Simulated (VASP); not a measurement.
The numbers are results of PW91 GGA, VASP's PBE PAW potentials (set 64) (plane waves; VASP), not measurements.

Input for VASP

INCAR:
```
# general
SYSTEM =PbSe
PREC   =Accurate
ENCUT  =520
LREAL  =.FALSE.
LASPH  =.TRUE.

# electronic loop
EDIFF  =1E-7
NELM   =100
ALGO   =Normal
LMAXMIX=4

# smearing
ISMEAR =0
SIGMA  =0.05

# functional
GGA    =91

# ions
ISIF   =2

# output
LWAVE  =.FALSE.
LCHARG =.FALSE.
```

### POSCAR
```
PbSe
4.3489190
  0.0000000000   0.7071068018   0.7071068018
  0.7071068018   0.0000000000   0.7071068018
  0.7071068018   0.7071068018   0.0000000000
Pb Se
1 1
Cart
  0.0000000000   0.0000000000   0.0000000000
  0.7071068018   0.7071068018   0.7071068018
```

**KPOINTS**
```
Automatic
0
gamma
 7 7 7
0 0 0
```

POTCAR, in this order: Pb_d Se (PBE.64 set). Program: vasp_std.

The run wrote:

File OUTCAR:
```
 ion  position               nearest neighbor table
   1  0.000  0.000  0.000-   2 3.08   2 3.08   2 3.08   2 3.08   2 3.08   2 3.08
   2  0.500  0.500  0.500-   1 3.08   1 3.08   1 3.08   1 3.08   1 3.08   1 3.08
  LATTYP: Found a face centered cubic cell.
 ALAT       =     6.1503004108
 Subroutine PRICEL returns:
 Original cell was already a primitive cell.
 Subroutine GETGRP returns: Found 48 space group operations
The static configuration has the point symmetry O_h .
The dynamic configuration has the point symmetry O_h .
 Subroutine INISYM returns: Found 48 space group operations
 Subroutine IBZKPT returns following result:
 Found     20 irreducible k-points:

 Following reciprocal coordinates:
            Coordinates               Weight
  0.000000  0.000000  0.000000      1.000000
  0.142857  0.000000  0.000000      8.000000
  0.285714  0.000000  0.000000      8.000000
  0.428571  0.000000  0.000000      8.000000
  0.142857  0.142857  0.000000      6.000000
  0.285714  0.142857  0.000000     24.000000
  0.428571  0.142857  0.000000     24.000000
 -0.428571  0.142857  0.000000     24.000000
 -0.285714  0.142857  0.000000     24.000000
 -0.142857  0.142857  0.000000     12.000000
  0.285714  0.285714  0.000000      6.000000
  0.428571  0.285714  0.000000     24.000000
 -0.428571  0.285714  0.000000     24.000000
 -0.285714  0.285714  0.000000     12.000000
  0.428571  0.428571  0.000000      6.000000
 -0.428571  0.428571  0.000000     12.000000
  0.428571  0.285714  0.142857     24.000000
 -0.428571  0.285714  0.142857     48.000000
 -0.428571  0.428571  0.142857     24.000000
 -0.285714  0.428571  0.142857     24.000000
   k-points           NKPTS =     20   k-points in BZ     NKDIM =     20   number of bands    NBANDS=     14
   number of dos      NEDOS =    301   number of ions     NIONS =      2
   total plane-waves  NPLWV =  32768
   dimension x,y,z NGX =    32 NGY =   32 NGZ =   32
   dimension x,y,z NGXF=    64 NGYF=   64 NGZF=   64
   ions per type =               1   1
   PREC   = accura    normal or accurate (medium, high low for compatibility)
   ISTART =      0    job   : 0-new  1-cont  2-samecut
   ICHARG =      2    charge: 1-file 2-atom 10-const
   ISPIN  =      1    spin polarized calculation?
   LNONCOLLINEAR =      F non collinear calculations
   LSORBIT =      F    spin-orbit coupling
   INIWAV =      1    electr: 0-lowe 1-rand  2-diag
   ENCUT  =  520.0 eV  38.22 Ry    6.18 a.u.   8.09  8.09  8.09*2*pi/ulx,y,z
   NELM   =    100;   NELMIN=  2; NELMDL= -5     # of ELM steps
   EDIFF  = 0.1E-06   stopping-criterion for ELM
   LREAL  =      F    real-space projection
   NLSPLINE    = F    spline interpolate recip. space projectors
   LMAXMIX     =    4 max onsite mixed and CHGCAR
   VOSKOWN=      0    Vosko Wilk Nusair interpolation
   EDIFFG = 0.1E-05   stopping-criterion for IOM
   NSW    =      0    number of steps for IOM
   NBLOCK =      1;   KBLOCK =      1    inner block; outer block
   IBRION =     -1    ionic relax: 0-MD 1-quasi-New 2-CG
   NFREE  =      0    steps in history (QN), initial steepest desc. (CG)
   ISIF   =      2    stress and relaxation
   ISYM   =      2    0-nonsym 1-usesym 2-fastsym
   TEIN   =    0.0    initial temperature
   TEBEG  =    0.0;   TEEND  =   0.0 temperature during run
   SMASS  =  -3.00    Nose mass-parameter (am)
   PSTRESS=    0.0 pullay stress
   NELECT =      20.0000    total number of electrons
   EFERMI =   0.00;   METHOD = LEGACY
   ISMEAR =     0;   SIGMA  =   0.05  broadening in eV -4-tet -1-fermi 0-gaus
   IALGO  =     38    algorithm
   LDIAG  =      T    sub-space diagonalisation (order eigenvalues)
   IMIX   =      4    mixing-type and parameters
     AMIX     =   0.40;   BMIX     =  1.00
     AMIX_MAG =   1.60;   BMIX_MAG =  1.00
...
```

### OSZICAR
```
       N       E                     dE             d eps       ncg     rms          rms(c)
DAV:   1     0.159746917055E+03    0.15975E+03   -0.96538E+03   560   0.145E+03
DAV:   2     0.452505170635E+01   -0.15522E+03   -0.15233E+03   596   0.360E+02
DAV:   3    -0.828398008281E+01   -0.12809E+02   -0.12605E+02   752   0.108E+02
DAV:   4    -0.858132295081E+01   -0.29734E+00   -0.29723E+00   632   0.194E+01
DAV:   5    -0.859016765763E+01   -0.88447E-02   -0.88443E-02   802   0.324E+00    0.280E+00
DAV:   6    -0.825974878958E+01    0.33042E+00   -0.90324E-01   814   0.889E+00    0.157E+00
DAV:   7    -0.825459626505E+01    0.51525E-02   -0.13488E-01   642   0.243E+00    0.867E-01
DAV:   8    -0.825734890619E+01   -0.27526E-02   -0.13191E-02   596   0.140E+00    0.156E-01
DAV:   9    -0.825691972747E+01    0.42918E-03   -0.25062E-03   830   0.534E-01    0.600E-02
DAV:  10    -0.825699369930E+01   -0.73972E-04   -0.20443E-04   590   0.906E-02    0.217E-02
DAV:  11    -0.825699397377E+01   -0.27447E-06   -0.42582E-05   738   0.723E-02    0.245E-03
DAV:  12    -0.825699447710E+01   -0.50332E-06   -0.33159E-06   698   0.184E-02    0.182E-03
DAV:  13    -0.825699438048E+01    0.96615E-07   -0.10479E-07   460   0.389E-03
   1 F= -.82569944E+01 E0= -.82569944E+01  d E =-.862876E-11
```

OUTCAR:
```
------------------------ aborting loop because EDIFF is reached ----------------------------------------
  FORCE on cell =-STRESS in cart. coord.  units (eV):
  Direction    XX          YY          ZZ          XY          YZ          ZX
  --------------------------------------------------------------------------------------
  Total        0.5622989      0.5622989      0.5622989      0.0000000      0.0000000      0.0000000
  in kB       15.4899081     15.4899081     15.4899081      0.0000000      0.0000000      0.0000000
  external PRESSURE =      15.4899081 kB  Pullay stress =       0.0000000 kB
  volume of cell :       58.16
      direct lattice vectors                 reciprocal lattice vectors
     0.000000000  3.075150205  3.075150205    -0.162593684  0.162593684  0.162593684
     3.075150205  0.000000000  3.075150205     0.162593684 -0.162593684  0.162593684
     3.075150205  3.075150205  0.000000000     0.162593684  0.162593684 -0.162593684
  FREE ENERGIE OF THE ION-ELECTRON SYSTEM (eV)
  ---------------------------------------------------
  free  energy   TOTEN  =        -8.2569943805 eV

  energy  without entropy=       -8.2569943805  energy(sigma->0) =       -8.25699438
```
(Selected blocks of OUTCAR.)

File OUTCAR:
```
 val. band max:        4.6180316287   @ k =   0.4286   0.0000   0.0000

 cond. band min:       5.4858200906   @ k =   0.4286   0.0000   0.0000


 Fermi energy:         4.8310429799

 k-point     1 :       0.0000    0.0000    0.0000
  band No.  band energies     occupation
      1     -11.9354      2.00000
      2     -11.9354      2.00000
      3     -11.9354      2.00000
      4     -11.9323      2.00000
      5     -11.9323      2.00000
      6      -8.6124      2.00000
      7      -1.4548      2.00000
      8       3.0364      2.00000
      9       3.0364      2.00000
     10       3.0364      2.00000
     11       9.5178      0.00000
     12       9.5178      0.00000
     13       9.5178      0.00000
     14      11.4096      0.00000

 k-point     2 :       0.1429    0.0000    0.0000
  band No.  band energies     occupation
      1     -11.9374      2.00000
      2     -11.9374      2.00000
      3     -11.9347      2.00000
      4     -11.9288      2.00000
      5     -11.9288      2.00000
      6      -8.4625      2.00000
      7      -1.9343      2.00000
      8       3.0893      2.00000
      9       3.0893      2.00000
     10       3.3684      2.00000
     11       8.2661      0.00000
     12       8.7097      0.00000
     13       8.7097      0.00000
     14      11.2107      0.00000

 k-point     3 :       0.2857    0.0000    0.0000
  band No.  band energies     occupation
      1     -11.9470      2.00000
      2     -11.9470      2.00000
      3     -11.9334      2.00000
      4     -11.9157      2.00000
      5     -11.9157      2.00000
      6      -8.0664      2.00000
      7      -2.9259      2.00000
      8       3.2399      2.00000
      9       3.2399      2.00000
     10       3.9935      2.00000
     11       6.6512      0.00000
     12       7.4803      0.00000
     13       7.4803      0.00000
     14      11.6061      0.00000

 k-point     4 :       0.4286    0.0000    0.0000
  band No.  band energies     occupation
...
```

Unless said otherwise, spin-orbit coupling is left out, though it shifts the bands of the heavy elements here.

The compound is PbSe in the rock salt structure. This cell is one point of a volume scan, at 0.97 of the reference volume.
